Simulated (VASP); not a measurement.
Data:

```
LiI
1.0
    0.00000     2.95138     2.95138
    2.95138     0.00000     2.95138
    2.95138     2.95138     0.00000
Li I
1 1
Cartesian
  0.00000   0.00000   0.00000
  2.95138   2.95138   2.95138
```

The numbers are results of PBEsol GGA, VASP's PBE PAW potentials (set 64) (plane waves; VASP), not measurements. Run with 600 eV cut-off, 8×8×8 Γ-centred mesh, Gaussian smearing of 0.050 eV, potentials Li_sv I.

Unless said otherwise, spin-orbit coupling is left out, though it shifts the bands of the heavy elements here.

Each row applies one change to this cell, which was relaxed at other settings and keeps the small stress of the first row; at a fixed cut-off the stress holds a Pulay part, so it need not integrate to ΔE exactly. Stress is in GPa, positive when the cell is compressed; gaps are those on the k-mesh, and 0.00 means metallic.

```tsv
change	ΔE (meV/atom)	σxx	σyy	σzz	largest shear component, with its sign (GPa)	largest force (eV/Å)	gap (eV)
none	0.0	-0.02	-0.02	-0.02	0.00	0.000	4.32
uniaxial strain of +4.0 % along z	4.4	-0.47	-0.47	-1.35	0.00	0.000	4.13
isotropic strain of +2.0 %	?	?	?	?	?	?	?
uniaxial strain of -3.0 % along z	?	?	?	?	?	?	?
shear strain γ_yz = -1.5 %	0.3	-0.02	-0.02	-0.02	0.23	0.000	4.26
atom 2 (I) moved by 0.075 Å along x	0.9	0.11	-0.03	-0.03	0.00	0.048	4.32
atom 1 (Li) moved by -0.100 Å along y	1.6	-0.04	0.21	-0.04	0.00	0.066	4.32
atom 2 (I) moved by -0.200 Å along z	7.1	-0.10	-0.10	0.92	0.00	0.159	4.31
biaxial strain of +1.0 % in the xy plane	0.7	-0.54	-0.54	-0.27	0.00	0.000	4.26
```

Task: Some entries are withheld; supply them.

Result: 
- uniaxial strain of -3.0 % along z, ΔE (meV/atom): 3.7
- uniaxial strain of -3.0 % along z, σxx: 0.39
- uniaxial strain of -3.0 % along z, σyy: 0.39
- uniaxial strain of -3.0 % along z, σzz: 1.52
- uniaxial strain of -3.0 % along z, largest shear component, with its sign (GPa): 0.00
- uniaxial strain of -3.0 % along z, largest force (eV/Å): 0.000
- uniaxial strain of -3.0 % along z, gap (eV): 4.24
- isotropic strain of +2.0 %, ΔE (meV/atom): 5.8
- isotropic strain of +2.0 %, σxx: -1.20
- isotropic strain of +2.0 %, σyy: -1.20
- isotropic strain of +2.0 %, σzz: -1.20
- isotropic strain of +2.0 %, largest shear component, with its sign (GPa): 0.00
- isotropic strain of +2.0 %, largest force (eV/Å): 0.000
- isotropic strain of +2.0 %, gap (eV): 4.11

Failed runs are left out, and for metals the shear rows, which the mesh's noise covers.

The compound is LiI in the rock salt structure.
